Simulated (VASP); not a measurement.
# CoSi with PBE + D3(BJ) + U: from relaxation to properties, part 3 of 12

What structure does CoSi take at this level, and what are its properties? The start is a computed cell from the Materials Project.

VASP 6.6.1; PBE with D3(BJ), DFT+U (Co d 3 eV), spin-polarised from a ferromagnetic start; plane waves and PAW (Co, Si).

Still holding for the runs below: A U on the itinerant d states of such a compound is hard to justify; it moves the bands at the Fermi level.

So far. Step 2 (Relaxing cell and atoms (PBE + D3(BJ) + U)): It ends with a largest force of 0.005 eV/Å and a pressure of 0.07 GPa.

## 3. Second relaxation

A relaxation keeps the plane waves of the cell it began with, so it is repeated from the new cell, on a basis made for it.

Input file INCAR:

```
SYSTEM = CoSi
PREC = Accurate
ENCUT = 400
EDIFF = 1E-06
NELM = 100
ISMEAR = 0
SIGMA = 0.05
LREAL = .FALSE.
ALGO = Normal
GGA = PE
IVDW = 12
NBANDS = 43
ISPIN = 2
MAGMOM = 2 2 2 2 0 0 0 0
LDAU = .TRUE.
LDAUTYPE = 2
LDAUL = 2 -1
LDAUU = 3 0
LDAUJ = 0 0
LDAUPRINT = 1
LASPH = .TRUE.
LMAXMIX = 4
LORBIT = 11
LWAVE = .FALSE.
LCHARG = .FALSE.
KPAR = 4
IBRION = 2
NSW = 60
ISIF = 3
EDIFFG = -0.01
```

Input file POSCAR:

```
CoSi
1.0
    4.3353836542      0.0000000000      0.0000000000
    0.0000000000      4.3353836542      0.0000000000
    0.0000000000      0.0000000000      4.3353836542
Co Si
4 4
Direct
    0.8542424464      0.6457575536      0.3542424464
    0.6457575536      0.3542424464      0.8542424464
    0.3542424464      0.8542424464      0.6457575536
    0.1457575536      0.1457575536      0.1457575536
    0.1565623114      0.3434376886      0.6565623114
    0.3434376886      0.6565623114      0.1565623114
    0.6565623114      0.1565623114      0.3434376886
    0.8434376886      0.8434376886      0.8434376886
```

Input file KPOINTS:

```
Automatic mesh
0
Gamma
6 6 6
0 0 0
```

PAW data sets: Co and Si (PBE family, release 64).

Started as:

```bash
> mpirun -np 4 vasp_std
```

The log of the run:

```text
[... set-up lines as in an earlier step ...]
 entering main loop
       N       E                     dE             d eps       ncg     rms          rms(c)
DAV:   1     0.333492997513E+03    0.33349E+03   -0.17975E+04  4128   0.117E+03
DAV:   2    -0.182311608772E+02   -0.35172E+03   -0.32624E+03  4140   0.289E+02
DAV:   3    -0.458827003815E+02   -0.27652E+02   -0.26012E+02  4659   0.966E+01
DAV:   4    -0.466522617889E+02   -0.76956E+00   -0.76524E+00  4887   0.157E+01
DAV:   5    -0.466766985494E+02   -0.24437E-01   -0.24429E-01  5200   0.254E+00    0.311E+01
DAV:   6    -0.509888258578E+02   -0.43121E+01   -0.44342E+01  4905   0.100E+02    0.231E+01
DAV:   7    -0.438003214400E+02    0.71885E+01   -0.24194E+01  4745   0.755E+01    0.814E+00
DAV:   8    -0.438742311194E+02   -0.73910E-01   -0.16162E+00  5118   0.680E+00    0.367E+00
DAV:   9    -0.439628806857E+02   -0.88650E-01   -0.15010E-01  6373   0.432E+00    0.169E+00
DAV:  10    -0.439907410906E+02   -0.27860E-01   -0.64490E-02  5828   0.215E+00    0.775E-01
DAV:  11    -0.439954880336E+02   -0.47469E-02   -0.18747E-02  5434   0.109E+00    0.293E-01
DAV:  12    -0.439964350659E+02   -0.94703E-03   -0.47777E-03  4593   0.598E-01    0.163E-01
DAV:  13    -0.439966874047E+02   -0.25234E-03   -0.34352E-04  5516   0.204E-01    0.486E-02
DAV:  14    -0.439967304774E+02   -0.43073E-04   -0.12173E-04  4986   0.998E-02    0.221E-02
DAV:  15    -0.439967371381E+02   -0.66607E-05   -0.12730E-05  4632   0.249E-02    0.901E-03
DAV:  16    -0.439967375079E+02   -0.36982E-06   -0.31273E-06  3118   0.143E-02
   1 F= -.48207271E+02 E0= -.48206580E+02  d E =-.482073E+02  mag=     0.0007
 curvature:   0.00 expect dE= 0.000E+00 dE for cont linesearch  0.000E+00
 trial: gam= 0.00000 g(F)=  0.816E-05 g(S)=  0.341E-05 ort = 0.000E+00 (trialstep = 0.100E+01)
 search vector abs. value=  0.116E-04
 reached required accuracy - stopping structural energy minimisation
```

Run time: 35 s. Hardware: 4 MPI ranks of AMD EPYC 7R43, shared host; peak memory 0.8 GiB.

OUTCAR, selected parts (step 3):

```text
  LATTYP: Found a simple cubic cell.
 ALAT       =     4.3353836542

 Found     24 irreducible k-points:

   dimension x,y,z NGX =    28 NGY =   28 NGZ =   28
   dimension x,y,z NGXF=    56 NGYF=   56 NGZF=   56

   ENCUT  =  400.0 eV  29.40 Ry    5.42 a.u.   7.07  7.07  7.07*2*pi/ulx,y,z

   NELECT =      52.0000    total number of electrons

atom =   1  type =  1  l = 2

 onsite density matrix

spin component  1

  0.7671  0.0150 -0.0108 -0.0150  0.0049
  0.0150  0.7671  0.0011 -0.0150 -0.0118
 -0.0108  0.0011  0.7998 -0.0097 -0.0000
 -0.0150 -0.0150 -0.0097  0.7671 -0.0069
  0.0049 -0.0118 -0.0000 -0.0069  0.7998

spin component  2

  0.7670  0.0151 -0.0108 -0.0151  0.0049
  0.0151  0.7670  0.0011 -0.0151 -0.0119
 -0.0108  0.0011  0.7997 -0.0097 -0.0000
 -0.0151 -0.0151 -0.0097  0.7670 -0.0069
  0.0049 -0.0119 -0.0000 -0.0069  0.7997

 occupancies and eigenvectors

  o =  0.7478  v =  0.0000  0.0000  0.0000  0.0000  0.0000  0.7855 -0.3666  0.2503  0.4188 -0.1027      0.0000  0.0000  0.0000  0.0000  0.0000  0.0000  0.0000  0.0000  0.0000  0.0000
  o =  0.7478  v =  0.0000  0.0000  0.0000  0.0000  0.0000 -0.0301  0.6953  0.1027  0.6652  0.2503      0.0000  0.0000  0.0000  0.0000  0.0000  0.0000  0.0000  0.0000  0.0000  0.0000
  o =  0.7480  v =  0.7726 -0.5121  0.2205  0.2605 -0.1559  0.0000  0.0000  0.0000  0.0000  0.0000      0.0000  0.0000  0.0000  0.0000  0.0000  0.0000  0.0000  0.0000  0.0000  0.0000
  o =  0.7480  v =  0.1452  0.5965  0.1559  0.7417  0.2205  0.0000  0.0000  0.0000  0.0000  0.0000      0.0000  0.0000  0.0000  0.0000  0.0000  0.0000  0.0000  0.0000  0.0000  0.0000
  o =  0.7972  v =  0.0000  0.0000  0.0000  0.0000  0.0000  0.5774  0.5774 -0.0000 -0.5774 -0.0000      0.0000  0.0000  0.0000  0.0000  0.0000  0.0000  0.0000  0.0000  0.0000  0.0000
  o =  0.7972  v =  0.5774  0.5774 -0.0000 -0.5774 -0.0000  0.0000  0.0000  0.0000  0.0000  0.0000      0.0000  0.0000  0.0000  0.0000  0.0000  0.0000  0.0000  0.0000  0.0000  0.0000
  o =  0.8038  v =  0.0000  0.0000  0.0000  0.0000  0.0000  0.0000 -0.1913  0.3994 -0.1913  0.8759      0.0000  0.0000  0.0000  0.0000  0.0000  0.0000  0.0000  0.0000  0.0000  0.0000
  o =  0.8038  v =  0.0000  0.0000  0.0000  0.0000  0.0000  0.2209 -0.1105 -0.8759  0.1105  0.3994      0.0000  0.0000  0.0000  0.0000  0.0000  0.0000  0.0000  0.0000  0.0000  0.0000
  o =  0.8038  v = -0.2053  0.0330  0.9613 -0.1723 -0.0540  0.0000  0.0000  0.0000  0.0000  0.0000      0.0000  0.0000  0.0000  0.0000  0.0000  0.0000  0.0000  0.0000  0.0000  0.0000
  o =  0.8038  v =  0.0804 -0.2180  0.0540 -0.1375  0.9613  0.0000  0.0000  0.0000  0.0000  0.0000      0.0000  0.0000  0.0000  0.0000  0.0000  0.0000  0.0000  0.0000  0.0000  0.0000

atom =   2  type =  1  l = 2

 onsite density matrix

spin component  1

  0.7671 -0.0150 -0.0108  0.0150  0.0049
 -0.0150  0.7671 -0.0011 -0.0150  0.0118
 -0.0108 -0.0011  0.7998  0.0097 -0.0000
  0.0150 -0.0150  0.0097  0.7671  0.0069
  0.0049  0.0118 -0.0000  0.0069  0.7998

spin component  2

  0.7670 -0.0151 -0.0108  0.0151  0.0049
 -0.0151  0.7670 -0.0011 -0.0151  0.0119
 -0.0108 -0.0011  0.7997  0.0097 -0.0000
  0.0151 -0.0151  0.0097  0.7670  0.0069
  0.0049  0.0119 -0.0000  0.0069  0.7997

 occupancies and eigenvectors

  o =  0.7478  v =  0.0000  0.0000  0.0000  0.0000  0.0000 -0.0547 -0.7064  0.0948 -0.6517  0.2534      0.0000  0.0000  0.0000  0.0000  0.0000  0.0000  0.0000  0.0000  0.0000  0.0000
  o =  0.7478  v =  0.0000  0.0000  0.0000  0.0000  0.0000  0.7841  0.3447  0.2534 -0.4395 -0.0948      0.0000  0.0000  0.0000  0.0000  0.0000  0.0000  0.0000  0.0000  0.0000  0.0000
  o =  0.7480  v = -0.1749 -0.7512  0.0550 -0.5763  0.2643  0.0000  0.0000  0.0000  0.0000  0.0000      0.0000  0.0000  0.0000  0.0000  0.0000  0.0000  0.0000  0.0000  0.0000  0.0000
  o =  0.7480  v =  0.7665  0.2317  0.2643 -0.5347 -0.0550  0.0000  0.0000  0.0000  0.0000  0.0000      0.0000  0.0000  0.0000  0.0000  0.0000  0.0000  0.0000  0.0000  0.0000  0.0000
  o =  0.7972  v =  0.0000  0.0000  0.0000  0.0000  0.0000 -0.5774  0.5774 -0.0000 -0.5774  0.0000      0.0000  0.0000  0.0000  0.0000  0.0000  0.0000  0.0000  0.0000  0.0000  0.0000
  o =  0.7972  v =  0.5774 -0.5774 -0.0000  0.5774 -0.0000  0.0000  0.0000  0.0000  0.0000  0.0000      0.0000  0.0000  0.0000  0.0000  0.0000  0.0000  0.0000  0.0000  0.0000  0.0000
  o =  0.8038  v =  0.0000  0.0000  0.0000  0.0000  0.0000  0.0000  0.1913  0.3994  0.1913  0.8759      0.0000  0.0000  0.0000  0.0000  0.0000  0.0000  0.0000  0.0000  0.0000  0.0000
  o =  0.8038  v =  0.0000  0.0000  0.0000  0.0000  0.0000  0.2209  0.1105 -0.8759 -0.1105  0.3994      0.0000  0.0000  0.0000  0.0000  0.0000  0.0000  0.0000  0.0000  0.0000  0.0000
  o =  0.8038  v = -0.1559  0.0571  0.9026  0.2129  0.3354  0.0000  0.0000  0.0000  0.0000  0.0000      0.0000  0.0000  0.0000  0.0000  0.0000  0.0000  0.0000  0.0000  0.0000  0.0000
  o =  0.8038  v =  0.1559  0.2129 -0.3354  0.0571  0.9026  0.0000  0.0000  0.0000  0.0000  0.0000      0.0000  0.0000  0.0000  0.0000  0.0000  0.0000  0.0000  0.0000  0.0000  0.0000

atom =   3  type =  1  l = 2

 onsite density matrix

spin component  1

  0.7671 -0.0150  0.0108 -0.0150 -0.0049
 -0.0150  0.7671  0.0011  0.0150 -0.0118
  0.0108  0.0011  0.7998  0.0097 -0.0000
 -0.0150  0.0150  0.0097  0.7671  0.0069
 -0.0049 -0.0118 -0.0000  0.0069  0.7998

[...]
o =  0.7478  v =  0.0000  0.0000  0.0000  0.0000  0.0000 -0.6141 -0.1179  0.2624  0.7320  0.0660      0.0000  0.0000  0.0000  0.0000  0.0000  0.0000  0.0000  0.0000  0.0000  0.0000
  o =  0.7480  v =  0.0582  0.6499 -0.1303 -0.7081 -0.2365  0.0000  0.0000  0.0000  0.0000  0.0000      0.0000  0.0000  0.0000  0.0000  0.0000  0.0000  0.0000  0.0000  0.0000  0.0000
  o =  0.7480  v =  0.7840 -0.4424 -0.2365 -0.3416  0.1303  0.0000  0.0000  0.0000  0.0000  0.0000      0.0000  0.0000  0.0000  0.0000  0.0000  0.0000  0.0000  0.0000  0.0000  0.0000
  o =  0.7972  v =  0.0000  0.0000  0.0000  0.0000  0.0000 -0.5774 -0.5774  0.0000 -0.5774  0.0000      0.0000  0.0000  0.0000  0.0000  0.0000  0.0000  0.0000  0.0000  0.0000  0.0000
  o =  0.7972  v =  0.5774  0.5774  0.0000  0.5774 -0.0000  0.0000  0.0000  0.0000  0.0000  0.0000      0.0000  0.0000  0.0000  0.0000  0.0000  0.0000  0.0000  0.0000  0.0000  0.0000
  o =  0.8038  v =  0.0000  0.0000  0.0000  0.0000  0.0000  0.1992 -0.0170  0.9625 -0.1823  0.0183      0.0000  0.0000  0.0000  0.0000  0.0000  0.0000  0.0000  0.0000  0.0000  0.0000
  o =  0.8038  v =  0.0000  0.0000  0.0000  0.0000  0.0000 -0.0955  0.2203 -0.0183 -0.1248  0.9625      0.0000  0.0000  0.0000  0.0000  0.0000  0.0000  0.0000  0.0000  0.0000  0.0000
  o =  0.8038  v =  0.0000  0.1909  0.4010 -0.1909  0.8754  0.0000  0.0000  0.0000  0.0000  0.0000      0.0000  0.0000  0.0000  0.0000  0.0000  0.0000  0.0000  0.0000  0.0000  0.0000
  o =  0.8038  v = -0.2205  0.1102 -0.8754  0.1102  0.4010  0.0000  0.0000  0.0000  0.0000  0.0000      0.0000  0.0000  0.0000  0.0000  0.0000  0.0000  0.0000  0.0000  0.0000  0.0000

 E-fermi :  12.8554

 spin component 1
 k-point     1 :       0.0000    0.0000    0.0000
  band No.  band energies     occupation
    ...
     23      11.8379      1.00000
     24      11.8379      1.00000
     25      12.8080      0.90962
     26      12.8080      0.90962
     27      12.8080      0.90962
     28      15.6819      0.00000
     29      15.6819      0.00000
     30      15.6819      0.00000
     31      16.0864      0.00000
     32      16.0864      0.00000
    ...

 k-point     2 :       0.1667    0.0000    0.0000
  band No.  band energies     occupation
    ...
     22      11.7866      1.00000
     23      11.8589      1.00000
     24      12.0237      1.00000
     25      12.5593      1.00000
     26      12.7278      0.99985
     27      13.3379      0.00000
     28      14.9838      0.00000
     29      15.1105      0.00000
     30      15.3731      0.00000
     31      15.6044      0.00000
    ...

 k-point     3 :       0.3333    0.0000    0.0000
  band No.  band energies     occupation
    ...
     22      11.6619      1.00000
     23      11.9349      1.00000
     24      12.0724      1.00000
     25      12.3907      1.00000
     26      12.5102      1.00000
     27      13.8492      0.00000
     28      14.4205      0.00000
     29      14.6267      0.00000
     30      14.7995      0.00000
     31      16.1134      0.00000
    ...

 k-point     4 :       0.5000    0.0000    0.0000
  band No.  band energies     occupation
    ...
     22      11.5469      1.00000
     23      12.0581      1.00000
     24      12.0581      1.00000
     25      12.3043      1.00000
     26      12.3043      1.00000
     27      13.9793      0.00000
     28      13.9793      0.00000
     29      14.5695      0.00000
     30      14.5695      0.00000
     31      17.4831      0.00000
    ...

 Edisp (eV)   -4.21053

  Total      -0.01374    -0.01374    -0.01374     0.00000    -0.00000     0.00000
  in kB      -0.27013    -0.27013    -0.27013     0.00000    -0.00000     0.00000
  external pressure =       -0.27 kB  Pullay stress =        0.00 kB

  energy-cutoff  :      400.00
  volume of cell :       81.49
      direct lattice vectors                 reciprocal lattice vectors
     4.335383654  0.000000000  0.000000000     0.230660094  0.000000000  0.000000000
     0.000000000  4.335383654  0.000000000     0.000000000  0.230660094  0.000000000
     0.000000000  0.000000000  4.335383654     0.000000000  0.000000000  0.230660094

 POSITION                                       TOTAL-FORCE (eV/Angst)
 -----------------------------------------------------------------------------------
      3.70347      2.79961      1.53578        -0.002797      0.002797     -0.002797
      2.79961      1.53578      3.70347         0.002797     -0.002797     -0.002797
      1.53578      3.70347      2.79961        -0.002797     -0.002797      0.002797
      0.63191      0.63191      0.63191         0.002797      0.002797      0.002797
      0.67876      1.48893      2.84645        -0.002504      0.002504     -0.002504
      1.48893      2.84645      0.67876         0.002504     -0.002504     -0.002504
      2.84645      0.67876      1.48893        -0.002504     -0.002504      0.002504
      3.65663      3.65663      3.65663         0.002504      0.002504      0.002504
 -----------------------------------------------------------------------------------
    total drift:                                0.000000      0.000000      0.000000

  FREE ENERGIE OF THE ION-ELECTRON SYSTEM (eV)
  ---------------------------------------------------
  free  energy   TOTEN  =       -48.2072711356 eV

  energy  without entropy=      -48.2058893038  energy(sigma->0) =      -48.20658022

 total charge
# of ion       s       p       d       tot
------------------------------------------
    1        0.457   0.669   7.758   8.884
    2        0.457   0.669   7.758   8.884
    3        0.457   0.669   7.758   8.884
    4        0.457   0.669   7.758   8.884
    5        0.724   0.915   0.000   1.639
    6        0.724   0.915   0.000   1.639
    7        0.724   0.915   0.000   1.639
    8        0.724   0.915   0.000   1.639
--------------------------------------------------
tot          4.724   6.338  31.033  42.094

 magnetization (x)
# of ion       s       p       d       tot
------------------------------------------
    1       -0.000  -0.000   0.000   0.000
    2       -0.000  -0.000   0.000   0.000
    3       -0.000  -0.000   0.000   0.000
    4       -0.000  -0.000   0.000   0.000
    5       -0.000  -0.000   0.000  -0.000
    6       -0.000  -0.000   0.000  -0.000
    7       -0.000  -0.000   0.000  -0.000
    8       -0.000  -0.000   0.000  -0.000
--------------------------------------------------
tot         -0.000  -0.000   0.001   0.001

[... 5 parts as in an earlier step ...]

[... 10 further parts left out ...]
```

CONTCAR:

```
CoSi
   1.00000000000000
     4.3353836542000002    0.0000000000000000    0.0000000000000000
     0.0000000000000000    4.3353836542000002    0.0000000000000000
     0.0000000000000000    0.0000000000000000    4.3353836542000002
  Co              Si
     4     4
Direct
     0.8542424464000007    0.6457575535999993    0.3542424464000007
     0.6457575535999993    0.3542424464000007    0.8542424464000007
     0.3542424464000007    0.8542424464000007    0.6457575535999993
     0.1457575535999993    0.1457575535999993    0.1457575535999993
     0.1565623114000019    0.3434376885999981    0.6565623114000019
     0.3434376885999981    0.6565623114000019    0.1565623114000019
     0.6565623114000019    0.1565623114000019    0.3434376885999981
     0.8434376885999981    0.8434376885999981    0.8434376885999981
```

Little changed from the start: no atom moved by 0.005 Å and no cell edge by 0.1 %.

This step gave:

- free energy (TOTEN): -48.21 eV
- energy at zero smearing: -48.21 eV
- Fermi energy: 12.86 eV
- pressure: -0.02701 GPa
- moment of the cell, from the last line of the log: 0 μB
- SCF cycles over all ionic steps: 16

It ends with a largest force of 0.005 eV/Å and a pressure of -0.03 GPa. The volume moved by under 0.01 %: the run met its threshold at the first step.

(Part 3 of 12 ends here.)

[Lines on the potential files, build, host, timing and source positions are cut from VASP's logs without a mark.]

[Logs are printed without paths, hosts, clocks, repeated set-up lines and the standing remarks that a program may print on its own settings, such as how far it seeks lower states.]

[Hosts, paths, dates, database ids (printed as entryN), source tags and the programs' standing remarks are cut or masked in the printed files.]

[A measured line is paired with the nearest computed mode of its activity, which favours agreement.]

[In band tables of VASP the shares of atoms and orbitals are scaled to a sum of 1 inside the atoms' spheres.]
